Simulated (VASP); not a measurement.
OSZICAR of a VASP run on P:

OSZICAR:
```
       N       E                     dE             d eps       ncg     rms           ort
SDA:   1    -0.676814799802E+01   -0.67681E+01    0.00000E+00     8   0.386E-01   0.000E+00
CGA:   2    -0.678238870458E+01   -0.14241E-01   -0.14256E-01     8   0.711E-02  -0.827E-04
CGA:   3    -0.678457314992E+01   -0.21844E-02   -0.21867E-02     8   0.132E-02  -0.260E-04
CGA:   4    -0.678497874458E+01   -0.40559E-03   -0.40649E-03     8   0.271E-03  -0.107E-04
CGA:   5    -0.678507683382E+01   -0.98089E-04   -0.98602E-04     8   0.773E-04  -0.395E-05
CGA:   6    -0.678510372225E+01   -0.26888E-04   -0.27201E-04     8   0.153E-04  -0.283E-05
CGA:   7    -0.678510854295E+01   -0.48207E-05   -0.48189E-05     8   0.207E-05   0.299E-07
CGA:   8    -0.678510917401E+01   -0.63105E-06   -0.61838E-06     8   0.350E-06   0.397E-06
   1 F= -.67851092E+01 E0= -.67851092E+01  d E =-.119768E-21  mag=     3.0000
```

### Question
Which electronic solver shows in the log?

### Answer
It is steepest descent (the opening step of the all-band solvers) and then all-band conjugate gradients (ALGO = All or Conjugate). The INCAR had ALGO = All.

### Question
How was spin treated?

### Answer
Collinear spin (ISPIN = 2): the summary line carries one mag value, 3.00 μB in the cell.

### Question
Can the final energy be trusted as converged?

### Answer
The calculation finished and met its thresholds. It stopped with EDIFF = 1E-6, NELM = 200 (TPSS meta-GGA, plane waves, VASP's PBE PAW potentials (set 64)).

The cell is a free atom in a box. The total moment is imposed (NUPDOWN = 3), and it is that of phosphorus's ground state by Hund's rule: a half-filled 3p shell with three parallel spins.
